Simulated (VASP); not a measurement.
## K2PtC2 (space group P-3m1): computed properties

These are PBEsol GGA, VASP's PBE PAW potentials (set 64) (plane waves; VASP) values and carry that method's errors.

| Quantity | Result |
|---|---|
| space group | P-3m1 (164) |
| cell | a = 5.092 Å, b = 5.092 Å, c = 5.202 Å, α = 90.00°, β = 90.00°, γ = 120.00° |
| volume per atom | 23.36 Å³/atom |
| band gap (over mesh and band path) | 0.92 eV |
| smallest direct gap (over mesh and band path) | 0.96 eV |
| band-edge character without spin-orbit coupling | indirect, A to L |
| band gap with spin-orbit coupling | 0.61 eV |
| density | 4.23 g/cm³ |

```cif
data_C2K2Pt
_chemical_formula_sum 'K2 Pt1 C2'
_space_group_name_H-M_alt 'P-3m1'
_space_group_IT_number 164
_space_group_name_Hall '-P 3 2"'
_cell_length_a 5.09173
_cell_length_b 5.09173
_cell_length_c 5.20229
_cell_angle_alpha 90.000
_cell_angle_beta 90.000
_cell_angle_gamma 120.000
loop_
_atom_site_label
_atom_site_type_symbol
_atom_site_symmetry_multiplicity
_atom_site_Wyckoff_symbol
_atom_site_fract_x
_atom_site_fract_y
_atom_site_fract_z
_atom_site_occupancy
K1 K 2 d 0.66667 0.33333 0.22655 1
Pt1 Pt 1 b 0.00000 0.00000 0.50000 1
C1 C 2 c 0.00000 0.00000 0.12229 1
```

Unless said otherwise, spin-orbit coupling is left out, though it shifts the bands of the heavy elements here.

The structure comes from a computed database's K2PtC2 entry (P-3m1); how it stands against other phases isn't given here. It was relaxed first. Symmetry was kept, so distortions that lower it aren't found.
